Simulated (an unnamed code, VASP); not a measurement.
## One calculation of TaTlH4, two programs

```
Ta Tl H
1.0
     3.09142    0.00000    0.00000
     0.00000    3.09142    0.00000
     0.00000    0.00000    7.09782
Ta Tl H
1 1 4
Direct
  0.50000 0.50000 0.50000
  0.00000 0.00000 0.00000
  0.50000 0.00000 0.33492
  0.00000 0.50000 0.66508
  0.50000 0.00000 0.66508
  0.00000 0.50000 0.33492
```

Alike in both runs: task relaxation of cell and atoms; functional PBE; k mesh 12 × 12 × 6; occupations gaussian, width 0.1 eV; no spin polarisation.

|  | VASP | unnamed code |
| --- | --- | --- |
| version | VASP 6.6.1 | unnamed code |
| potentials or method | VASP PAW PBE potentials, release 64 (Ta_pv, Tl_d, H) | scalar-relativistic, plane waves, PAW |
| plane-wave cutoff (eV) | 600 | 420 |
| valence electrons in the cell | 28 | 30 |

```tsv
	VASP	unnamed code	unnamed code less VASP
gap on the k mesh at the Fermi level, each at its own relaxed structure (eV)	none	none	-
relaxed volume (Å³/atom)	11.29	11.27	-0.018
relaxed cell length with the largest relative difference (Å)	7.049	7.041	-0.0078
```

A gap of «none» marks a metal or a gap that the smearing closes. The two sets of potentials don't hold the same shells in valence.

The runs have no spin-orbit coupling, so splittings on Ta, Tl are missing.

Run times:

- unnamed code: 40 s of wall time on 1 thread of an Arm Neoverse V2, started by `dft run input.yaml --threads 1 --pin off --max-ram 2048MiB --backend cpu --events-out ev --progress --plain --runs-dir out`.

Each run was timed once on a shared host, so it is rough. The unnamed code's time covers its whole relaxation, of 5 steps. The unnamed code was a development build. These times show the scale of the cost.
